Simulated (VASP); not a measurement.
The cell holds one ZrO2 (fluorite) (111) slab, with vacuum along c, ions free to move until forces fall under 0.03 eV/Å, no reconstruction beyond this cell, dipole correction on. Ionisation potential and electron affinity count from the cell's own band edges, surface states included.

```xyz
12
Lattice="3.6193 0.0000 0.0000 -1.8096 3.1344 0.0000 0.0000 0.0000 26.9042" Properties=species:S:1:pos:R:3 pbc="T T T"
O      0.0000     2.0896     8.2577
O      3.6193     0.0000    11.2098
O      1.8096     1.0448     9.7957
O      1.8096     1.0448    14.2051
O      0.0000     2.0896    12.6990
O      0.0000     2.0896    17.1085
O      0.0000     0.0000    15.6944
O      1.8096     1.0448    18.6465
Zr     1.8096     3.1344     9.0530
Zr     1.8096     1.0448    11.9597
Zr     0.0000     2.0896    14.9445
Zr     3.6193     0.0000    17.8512
```

Method: PBE GGA, VASP's PBE PAW potentials (set 64) (plane waves; VASP 6.6.1). Run with 450 eV cut-off, 6×6×1 Γ-centred mesh, Gaussian smearing of 0.050 eV, potentials O Zr_sv.

Slab and bulk use different k-meshes, so the surface energy is good to a few per cent at best.

Predict its surface energy, ionisation potential, electron affinity.

The surface energy comes out as 0.82 J/m^2 and the ionisation potential comes out as 6.88 eV. The electron affinity is 3.35 eV.

The cell is a thin slab with vacuum, built from ZrO2 (fluorite, the high-temperature cubic form, which is unstable at 0 K; the monoclinic form is the stable one): (111) face.
